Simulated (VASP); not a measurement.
# Al2W (P6/mmm) in VASP: notebook

Al2W is run at these levels: PBE; tasks: single point.

All numbers are computed with VASP 6.6.1; they aren't measurements. Logs are shortened: lines on timing, memory, paths and dates and some standing lists are left out, and cuts for length are marked.

### Step 1. The cell of the first run

Symmetry: P6/mmm, No. 191, hexagonal system. The conventional cell has a = 4.405 Å, b = 4.405 Å, c = 2.685 Å, α = 90.00°, β = 90.00°, γ = 120.00°. W (site symmetry 6/mmm) has 2 W at 2.68 Å and 12 Al at 2.88 Å within 3.5 Å. Al (site symmetry -6m2) has 5 Al at 2.54 to 2.68 Å and 6 W at 2.88 Å within 3.4 Å.

### Step 2. Single point, PBE

File INCAR:

```
SYSTEM = Al2W
PREC = Accurate
ENCUT = 500
EDIFF = 1E-6
ISMEAR = -1
SIGMA = 0.05
LREAL = .FALSE.
LASPH = .TRUE.
NELM = 120
ALGO = Normal
ISIF = 2
LWAVE = .FALSE.
LCHARG = .FALSE.
GGA = PE
NBANDS = 17
GGA_COMPAT = .FALSE.
```

File KPOINTS:

```
Automatic mesh
0
G
  5 5 7
  0 0 0
```

File POSCAR:

```
Al2W
1.0
    4.4049475961      0.0000000000      0.0000000000
   -2.2024737981      3.8147965206      0.0000000000
    0.0000000000      0.0000000000      2.6846043655
W Al
1 2
Direct
    0.0000000000      0.0000000000      0.0000000000
    0.3333333333      0.6666666667      0.5000000000
    0.6666666667      0.3333333333      0.5000000000
```

Potentials or basis: VASP PAW PBE potentials, release 64 (W_sv, Al).

Command:

```console
$ cat potpaw_PBE.64/W_sv/POTCAR potpaw_PBE.64/Al/POTCAR > POTCAR
$ mpirun -np 1 vasp_std > vasp.out
```

OUTCAR:

```text
SYSTEM = Al2W
   PREC = Accurate
   ENCUT = 500
   EDIFF = 1E-6
   ISMEAR = -1
   LREAL = .FALSE.
   LASPH = .TRUE.
   NELM = 120
   ISIF = 2
   GGA = PE

 ion  position               nearest neighbor table
   1  0.000  0.000  0.000-   2 2.88   3 2.88   2 2.88   3 2.88   3 2.88   3 2.88   2 2.88   2 2.88
                             3 2.88   3 2.88   2 2.88   2 2.88
   2  0.333  0.667  0.500-   3 2.54   3 2.54   3 2.54   1 2.88   1 2.88   1 2.88   1 2.88   1 2.88
                             1 2.88
   3  0.667  0.333  0.500-   2 2.54   2 2.54   2 2.54   1 2.88   1 2.88   1 2.88   1 2.88   1 2.88
                             1 2.88

  LATTYP: Found a hexagonal cell.
 ALAT       =     4.4049475961
 C/A-ratio  =     0.6094520552

  Lattice vectors:

 A1 = (   4.4049475961,   0.0000000000,   0.0000000000)
 A2 = (  -2.2024737981,   3.8147965206,   0.0000000000)
 A3 = (   0.0000000000,   0.0000000000,   2.6846043655)

Analysis of symmetry for initial positions (statically):
=====================================================================
 Subroutine PRICEL returns:
 Original cell was already a primitive cell.

 Routine SETGRP: Setting up the symmetry group for a
 hexagonal supercell.

 Subroutine GETGRP returns: Found 24 space group operations
 (whereof 24 operations were pure point group operations)
 out of a pool of 24 trial point group operations.

The static configuration has the point symmetry D_6h.

Analysis of symmetry for dynamics (positions and initial velocities):
=====================================================================
 Subroutine PRICEL returns:
 Original cell was already a primitive cell.

 Routine SETGRP: Setting up the symmetry group for a
 hexagonal supercell.

 Subroutine GETGRP returns: Found 24 space group operations
 (whereof 24 operations were pure point group operations)
 out of a pool of 24 trial point group operations.

The dynamic configuration has the point symmetry D_6h.

 Subroutine INISYM returns: Found 24 space group operations
 (whereof 24 operations are pure point group operations),
 and found     1 'primitive' translations

----------------------------------------------------------------------------------------

                                     Primitive cell

  volume of cell :      45.1120

  direct lattice vectors                    reciprocal lattice vectors
     4.404947596  0.000000000  0.000000000     0.227017457  0.131068590  0.000000000
    -2.202473798  3.814796521  0.000000000     0.000000000  0.262137179  0.000000000
     0.000000000  0.000000000  2.684604365     0.000000000  0.000000000  0.372494366

  length of vectors
     4.404947596  4.404947596  2.684604365     0.262137179  0.262137179  0.372494366

  position of ions in fractional coordinates (direct lattice)
     0.000000000  0.000000000  0.000000000
     0.333333333  0.666666667  0.500000000
     0.666666667  0.333333333  0.500000000

  ion indices of the primitive-cell ions
   primitive index   ion index
                 1           1
                 2           2
                 3           3

----------------------------------------------------------------------------------------

 KPOINTS: Automatic mesh

Automatic generation of k-mesh.
 Grid dimensions read from file:
 generate k-points for:    5    5    7

 Generating k-lattice:

  Cartesian coordinates                     Fractional coordinates (reciprocal lattice)
     0.045403491  0.026213718  0.000000000     0.200000000  0.000000000  0.000000000
     0.000000000  0.052427436  0.000000000     0.000000000  0.200000000  0.000000000
     0.000000000  0.000000000  0.053213481     0.000000000  0.000000000  0.142857143

  Length of vectors
     0.052427436  0.052427436  0.053213481

  Shift w.r.t. Gamma in fractional coordinates (k-lattice)
     0.000000000  0.000000000  0.000000000

 Subroutine IBZKPT returns following result:
 ===========================================

 Found     20 irreducible k-points:

 Following reciprocal coordinates:
            Coordinates               Weight
  0.000000  0.000000  0.000000      1.000000
  0.200000  0.000000  0.000000      6.000000
  0.400000 -0.000000  0.000000      6.000000
  0.200000  0.200000  0.000000      6.000000
  0.400000  0.200000  0.000000      6.000000
  0.000000  0.000000  0.142857      2.000000
[... 12 lines left out ...]
  0.200000  0.200000  0.428571     12.000000
  0.400000  0.200000  0.428571     12.000000
   k-points           NKPTS =     20   k-points in BZ     NKDIM =     20   number of bands    NBANDS=     17
   number of dos      NEDOS =    301   number of ions     NIONS =      3
   total plane-waves  NPLWV =  20480
   dimension x,y,z NGX =    32 NGY =   32 NGZ =   20
   dimension x,y,z NGXF=    64 NGYF=   64 NGZF=   40
   ions per type =               1   2
   NGX,Y,Z   is equivalent  to a cutoff of  12.08, 12.08, 12.39 a.u.
   NGXF,Y,Z  is equivalent  to a cutoff of  24.15, 24.15, 24.77 a.u.
 SYSTEM =  Al2W
   PREC   = accura    normal or accurate (medium, high low for compatibility)
   ISTART =      0    job   : 0-new  1-cont  2-samecut
   ICHARG =      2    charge: 1-file 2-atom 10-const
   ISPIN  =      1    spin polarized calculation?
   LNONCOLLINEAR =      F non collinear calculations
   LSORBIT =      F    spin-orbit coupling
   LASPH  =      T    aspherical Exc in radial PAW
   ENCUT  =  500.0 eV  36.75 Ry    6.06 a.u.   8.03  8.03  4.89*2*pi/ulx,y,z
   NELM   =    120;   NELMIN=  2; NELMDL= -5     # of ELM steps
   EDIFF  = 0.1E-05   stopping-criterion for ELM
   LREAL  =      F    real-space projection
   EDIFFG = 0.1E-04   stopping-criterion for IOM
   NSW    =      0    number of steps for IOM
   IBRION =     -1    ionic relax: 0-MD 1-quasi-New 2-CG
   NFREE  =      0    steps in history (QN), initial steepest desc. (CG)
   ISIF   =      2    stress and relaxation
   ISYM   =      2    0-nonsym 1-usesym 2-fastsym
   POTIM  = 0.5000    time-step for ionic-motion
   TEBEG  =    0.0;   TEEND  =   0.0 temperature during run
   PSTRESS=    0.0 pullay stress
   NELECT =      20.0000    total number of electrons
   NUPDOWN=      -1.0000    fix difference up-down
   EMIN   =  10.00;   EMAX   =-10.00  energy-range for DOS
   EFERMI =   0.00;   METHOD = LEGACY
   ISMEAR =    -1;   SIGMA  =   0.05  broadening in eV -4-tet -1-fermi 0-gaus
   EFERMI_NEDOS =   21; number of points for ismear=-14 and -15
   IALGO  =     38    algorithm
   IMIX   =      4    mixing-type and parameters
     AMIX     =   0.40;   BMIX     =  1.00
     AMIX_MAG =   1.60;   BMIX_MAG =  1.00
  volume/ion in A,a.u.               =      15.04       101.48
  Fermi-wavevector in a.u.,A,eV,Ry     =   1.248305  2.358954 21.201486  1.558265
  Thomas-Fermi vector in A             =   2.382398
   LORBIT       =      0    0 simple, 1 ext, 2 COOP (PROOUT), +10 PAW based schemes
   GGA     = PE    functional components
   LHFCALC =     F    Hartree Fock is set to
   AEXX    =    0.0000 exact exchange contribution
   IVDW    =     0    specifies the selected vdW correction
   LEPSILON=     F    determine dielectric tensor
   LRPA    =     F    only Hartree local field effects (RPA)
 non-spin polarized calculation
  energy-cutoff  :      500.00
  volume of cell :       45.11
 maximum number of plane-waves:      1161
   NGX = 17   NGY = 17   NGZ =  9

 number of electron      19.9999996 magnetization

 Free energy of the ion-electron system (eV)
  ---------------------------------------------------
  ext. energy  EPLUGINS =         0.00000000
  ---------------------------------------------------
  free energy    TOTEN  =       -20.48766222 eV

  energy without entropy =      -20.47960716  energy(sigma->0) =      -20.48363469

 E-fermi :   9.9119     XC(G=0): -11.6980

 val. band max:        9.8430012467   @ k =   0.4000  -0.0000   0.4286
 cond. band min:      10.0307506666   @ k =   0.4000  -0.0000   0.2857
 fundamental gap:      0.1877494199
 Fermi energy:         9.9119119680

 k-point     1 :       0.0000    0.0000    0.0000
  band No.  band energies     occupation
      1     -63.9332      2.00000
      2     -28.1711      2.00000
      3     -28.1711      2.00000
      4     -27.6466      2.00000
      5      -1.3148      2.00000
      6       5.4947      2.00000
[... 9 lines left out ...]
     16      16.3060      0.00000
     17      18.3624      0.00000

 k-point     2 :       0.2000    0.0000    0.0000
  band No.  band energies     occupation
      1     -63.9332      2.00000
      2     -28.1745      2.00000
      3     -28.1719      2.00000
      4     -27.6465      2.00000
      5      -0.8444      2.00000
      6       4.2674      2.00000
[... 9 lines left out ...]
     16      17.5771      0.00000
     17      19.0036      0.00000

 k-point     3 :       0.4000   -0.0000    0.0000
  band No.  band energies     occupation
      1     -63.9331      2.00000
      2     -28.1798      2.00000
      3     -28.1732      2.00000
      4     -27.6464      2.00000
      5       0.4793      2.00000
      6       2.3501      2.00000
[... 9 lines left out ...]
     16      17.6091      0.00000
     17      20.4563      0.00000

 k-point     4 :       0.2000    0.2000    0.0000
  band No.  band energies     occupation
      1     -63.9331      2.00000
      2     -28.1779      2.00000
      3     -28.1738      2.00000
      4     -27.6464      2.00000
      5       0.0557      2.00000
      6       3.1978      2.00000
[... 9 lines left out ...]
     16      17.4363      0.00000
     17      20.1090      0.00000
[... 263 lines left out ...]
      1     -63.8610      2.00000
      2     -28.6473      2.00000
      3     -28.0594      2.00000
      4     -28.0549      2.00000
      5       3.4088      2.00000
      6       5.1599      2.00000
[... 9 lines left out ...]
     16      14.9065      0.00000
     17      18.0295      0.00000

 k-point    19 :       0.2000    0.2000    0.4286
  band No.  band energies     occupation
      1     -63.8610      2.00000
      2     -28.6475      2.00000
      3     -28.0581      2.00000
      4     -28.0553      2.00000
      5       3.3182      2.00000
      6       5.3536      2.00000
[... 9 lines left out ...]
     16      15.8751      0.00000
     17      17.1087      0.00000

 k-point    20 :       0.4000    0.2000    0.4286
  band No.  band energies     occupation
      1     -63.8610      2.00000
      2     -28.6471      2.00000
      3     -28.0593      2.00000
      4     -28.0566      2.00000
      5       3.7401      2.00000
      6       4.6480      2.00000
[... 9 lines left out ...]
     16      16.5193      0.00000
     17      18.6764      0.00000

------------------------ aborting loop because EDIFF is reached ----------------------------------------

  FORCE on cell =-STRESS in cart. coord.  units (eV):
  Direction    XX          YY          ZZ          XY          YZ          ZX
  --------------------------------------------------------------------------------------
  -------------------------------------------------------------------------------------
  Total        0.5205485      0.5205485      0.6514288     -0.0000000     -0.0000000      0.0000000
  in kB       18.4875493     18.4875493     23.1358333     -0.0000000     -0.0000000      0.0000000
  external PRESSURE =      20.0369773 kB  Pullay stress =       0.0000000 kB

 VOLUME and BASIS-vectors are now :
 -----------------------------------------------------------------------------
  energy-cutoff  :      500.00
  volume of cell :       45.11
      direct lattice vectors                 reciprocal lattice vectors
     4.404947596  0.000000000  0.000000000     0.227017457  0.131068590  0.000000000
    -2.202473798  3.814796521  0.000000000     0.000000000  0.262137179  0.000000000
     0.000000000  0.000000000  2.684604365     0.000000000  0.000000000  0.372494366

 POSITION                                       TOTAL-FORCE (eV/Angst)
 -----------------------------------------------------------------------------------
      0.00000      0.00000      0.00000        -0.000000      0.000000      0.000000
     -0.00000      2.54320      1.34230         0.000000     -0.000000      0.000000
      2.20247      1.27160      1.34230        -0.000000      0.000000      0.000000
 -----------------------------------------------------------------------------------
    total drift:                                0.000000     -0.000000      0.000000

  FREE ENERGIE OF THE ION-ELECTRON SYSTEM (eV)
  ---------------------------------------------------
  free  energy   TOTEN  =       -20.4876622169 eV

  energy  without entropy=      -20.4796071563  energy(sigma->0) =      -20.48363469
```

It took 25 s on 1 thread of Intel Xeon 8259CL, shared host; peak memory 0.16 GiB.

What came out:

```
Free energy            : -20.4877 eV
Pressure               : 2.0 GPa
Band gap on the k mesh : zero (bands 10 and 11 overlap by 1.08 eV)
```

Stress tensor (GPa, compression positive):
```
1.85 0.00 0.00
0.00 1.85 0.00
0.00 0.00 2.31
```

Caveat: spin-orbit coupling is left out, which moves the levels of the heavy elements.

(Continued in part 2 of 2.)
